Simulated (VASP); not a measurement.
These are PBE GGA, VASP's PBE PAW potentials (set 64) (plane waves; VASP) values and carry that method's errors.

Input for VASP

File POSCAR:
```
Cu(100) slab
1
    2.5678602332    -0.0000000000     0.0000000000
   -0.0000000000     2.5678602332    -0.0000000000
    0.0000000000     0.0000000000    25.9838598724
Cu
6
Direct
  0.5000000000   0.0000000000   0.3253000000
  0.0000000000   0.5000000000   0.3951800000
  0.5000000000   0.0000000000   0.4650600000
  0.0000000000   0.5000000000   0.5349400000
  0.5000000000   0.0000000000   0.6048200000
  0.0000000000   0.5000000000   0.6747000000
```

### KPOINTS
```
Automatic mesh
0
Gamma
11 11 1
0 0 0
```

INCAR:
```
ALGO = Normal
DIPOL = 0.5 0.5 0.5
EDIFF = 1E-5
EDIFFG = -0.03
ENCUT = 400
GGA = PE
IBRION = 2
IDIPOL = 3
ISIF = 2
ISMEAR = 1
LASPH = .True.
LCHARG = .False.
LDIPOL = .True.
LMAXMIX = 4
LREAL = .False.
LWAVE = .True.
NELM = 100
NELMIN = 4
NSW = 50
PREC = Normal
SIGMA = 0.1
SYSTEM = Cu(100) slab
```

POTCAR, in this order: Cu (PBE.64 set). Program: vasp_std.

The resulting files:

File OSZICAR:
```
       N       E                     dE             d eps       ncg     rms          rms(c)
DAV:   1     0.543162091253E+03    0.54316E+03   -0.25285E+04  1638   0.189E+03
DAV:   2     0.290574712811E+02   -0.51410E+03   -0.50003E+03  1638   0.404E+02
DAV:   3    -0.239085696414E+02   -0.52966E+02   -0.49301E+02  1743   0.185E+02
DAV:   4    -0.259542220079E+02   -0.20457E+01   -0.20186E+01  1900   0.447E+01
DAV:   5    -0.260159215584E+02   -0.61700E-01   -0.61634E-01  1995   0.599E+00    0.177E+01
DAV:   6    -0.233508791355E+02    0.26650E+01   -0.59918E+01  1850   0.128E+02    0.946E+00
DAV:   7    -0.211966840586E+02    0.21542E+01   -0.10909E+01  1938   0.680E+01    0.224E+00
DAV:   8    -0.212371358803E+02   -0.40452E-01   -0.17586E+00  1857   0.393E+01    0.109E+00
DAV:   9    -0.212438561156E+02   -0.67202E-02   -0.44252E-01  1893   0.888E+00    0.149E+00
DAV:  10    -0.212068693954E+02    0.36987E-01   -0.11373E-01  1947   0.752E+00    0.396E-01
DAV:  11    -0.212088958466E+02   -0.20265E-02   -0.57549E-02  1856   0.617E+00    0.387E-01
DAV:  12    -0.212062423278E+02    0.26535E-02   -0.10861E-02  1885   0.222E+00    0.182E-01
DAV:  13    -0.212054095799E+02    0.83275E-03   -0.22501E-03  1890   0.621E-01    0.793E-02
DAV:  14    -0.212053511998E+02    0.58380E-04   -0.25388E-03  2024   0.687E-01    0.936E-02
DAV:  15    -0.212052435672E+02    0.10763E-03   -0.10350E-03  1759   0.561E-01    0.153E-02
DAV:  16    -0.212054035722E+02   -0.16001E-03   -0.93637E-05  1762   0.115E-01    0.149E-02
DAV:  17    -0.212055225803E+02   -0.11901E-03   -0.23563E-05  1066   0.907E-02    0.135E-02
DAV:  18    -0.212055722876E+02   -0.49707E-04   -0.21145E-05  1120   0.669E-02    0.308E-03
DAV:  19    -0.212056097859E+02   -0.37498E-04   -0.12430E-05  1057   0.465E-02    0.391E-03
DAV:  20    -0.212056160627E+02   -0.62768E-05   -0.33648E-06  1036   0.383E-02
   1 F= -.21205616E+02 E0= -.21205441E+02  d E =-.212056E+02
       N       E                     dE             d eps       ncg     rms          rms(c)
DAV:   1    -0.212080469887E+02   -0.24372E-02   -0.19134E+00  1673   0.752E+00    0.101E-01
DAV:   2    -0.212113586167E+02   -0.33116E-02   -0.34984E-02  2428   0.197E+00    0.105E-01
DAV:   3    -0.212112652766E+02    0.93340E-04   -0.92060E-04  1868   0.997E-01    0.728E-02
DAV:   4    -0.212112472435E+02    0.18033E-04   -0.17040E-04  2204   0.339E-01    0.625E-02
DAV:   5    -0.212111986117E+02    0.48632E-04   -0.79956E-05  2032   0.222E-01    0.367E-02
DAV:   6    -0.212111790519E+02    0.19560E-04   -0.10159E-04  2158   0.266E-01    0.106E-02
DAV:   7    -0.212111790547E+02   -0.27885E-08   -0.20365E-05  1056   0.114E-01
   2 F= -.21211179E+02 E0= -.21211045E+02  d E =-.556299E-02
       N       E                     dE             d eps       ncg     rms          rms(c)
DAV:   1    -0.212063457091E+02    0.48333E-02   -0.47071E+00  1659   0.119E+01    0.172E-01
DAV:   2    -0.212147408309E+02   -0.83951E-02   -0.89611E-02  2408   0.316E+00    0.178E-01
DAV:   3    -0.212144146271E+02    0.32620E-03   -0.26839E-03  1799   0.177E+00    0.115E-01
DAV:   4    -0.212143766458E+02    0.37981E-04   -0.52993E-04  2212   0.546E-01    0.986E-02
DAV:   5    -0.212142708817E+02    0.10576E-03   -0.17959E-04  2520   0.332E-01    0.677E-02
DAV:   6    -0.212141924939E+02    0.78388E-04   -0.25013E-04  2845   0.403E-01    0.199E-02
DAV:   7    -0.212141889545E+02    0.35395E-05   -0.47392E-05  1510   0.167E-01
   3 F= -.21214189E+02 E0= -.21214081E+02  d E =-.857289E-02
       N       E                     dE             d eps       ncg     rms          rms(c)
DAV:   1    -0.212141431315E+02    0.49362E-04   -0.43411E-02  1666   0.113E+00    0.130E-02
DAV:   2    -0.212142168422E+02   -0.73711E-04   -0.76734E-04  2415   0.277E-01    0.155E-02
DAV:   3    -0.212142157912E+02    0.10511E-05   -0.52088E-06   910   0.276E-02    0.139E-02
DAV:   4    -0.212142118149E+02    0.39763E-05   -0.66878E-06   959   0.105E-01
   4 F= -.21214212E+02 E0= -.21214104E+02  d E =-.859575E-02
       N       E                     dE             d eps       ncg     rms          rms(c)
DAV:   1    -0.212142044070E+02    0.11384E-04   -0.44023E-03  1680   0.367E-01    0.505E-03
DAV:   2    -0.212142118633E+02   -0.74564E-05   -0.78922E-05  2089   0.103E-01    0.755E-03
DAV:   3    -0.212142116040E+02    0.25936E-06   -0.27340E-06   903   0.504E-02    0.530E-03
DAV:   4    -0.212142115215E+02    0.82455E-07   -0.82742E-07   917   0.175E-02
   5 F= -.21214212E+02 E0= -.21214102E+02  d E =-.859546E-02
       N       E                     dE             d eps       ncg     rms          rms(c)
DAV:   1    -0.212142552623E+02   -0.43658E-04   -0.22589E-01  1666   0.257E+00    0.299E-02
DAV:   2    -0.212146249374E+02   -0.36968E-03   -0.38511E-03  2407   0.684E-01    0.327E-02
DAV:   3    -0.212146213450E+02    0.35924E-05   -0.10561E-04  1751   0.313E-01    0.247E-02
DAV:   4    -0.212146177558E+02    0.35892E-05   -0.14360E-05   903   0.165E-01
   6 F= -.21214618E+02 E0= -.21214525E+02  d E =-.406234E-03
```

### OUTCAR
```
------------------------ aborting loop because EDIFF is reached ----------------------------------------
  FORCE on cell =-STRESS in cart. coord.  units (eV):
  Direction    XX          YY          ZZ          XY          YZ          ZX
  --------------------------------------------------------------------------------------
  Total       -1.5838121     -1.5838121     -0.5161848      0.0000000      0.0000000      0.0000000
  in kB      -14.8104344    -14.8104344     -4.8269116      0.0000000      0.0000000      0.0000000
  external PRESSURE =     -11.4825935 kB  Pullay stress =       0.0000000 kB
  volume of cell :      171.34
      direct lattice vectors                 reciprocal lattice vectors
     2.567860233  0.000000000  0.000000000     0.389429295  0.000000000  0.000000000
     0.000000000  2.567860233  0.000000000     0.000000000  0.389429295  0.000000000
     0.000000000  0.000000000 25.983859872     0.000000000  0.000000000  0.038485429
 POSITION                                       TOTAL-FORCE (eV/Angst)
 -----------------------------------------------------------------------------------
      1.28393      2.56786      8.47460         0.000000      0.000000      0.011384
      0.00000      1.28393     10.24480        -0.000000      0.000000      0.018500
      1.28393      2.56786     12.07607         0.000000      0.000000     -0.011681
      0.00000      1.28393     13.90779         0.000000     -0.000000      0.011681
      1.28393      2.56786     15.73906         0.000000      0.000000     -0.018500
      2.56786      1.28393     17.50926        -0.000000      0.000000     -0.011384
 -----------------------------------------------------------------------------------
    total drift:                                0.000000      0.000000      0.000000
  FREE ENERGIE OF THE ION-ELECTRON SYSTEM (eV)
  ---------------------------------------------------
  free  energy   TOTEN  =       -21.2146177558 eV

  energy  without entropy=      -21.2143391877  energy(sigma->0) =      -21.21452490

 reached required accuracy - stopping structural energy minimisation
```
(Selected blocks of OUTCAR.)

File CONTCAR:
```
Cu(100) slab
   1.00000000000000
     2.5678602331999998    0.0000000000000000    0.0000000000000000
     0.0000000000000000    2.5678602331999998    0.0000000000000000
     0.0000000000000000    0.0000000000000000   25.9838598724000001
  Cu
     6
Direct
     0.5000000000000000    1.0000000000000000    0.3261484537813049
     0.0000000000000000    0.5000000000000000    0.3942755412264483
     0.5000000000000000    1.0000000000000000    0.4647527953907413
     0.0000000000000000    0.5000000000000000    0.5352472046092587
     0.5000000000000000    1.0000000000000000    0.6057244587735519
     1.0000000000000000    0.5000000000000000    0.6738515462186953
```

The cell is a thin slab with vacuum, built from Cu (fcc): (100) face.
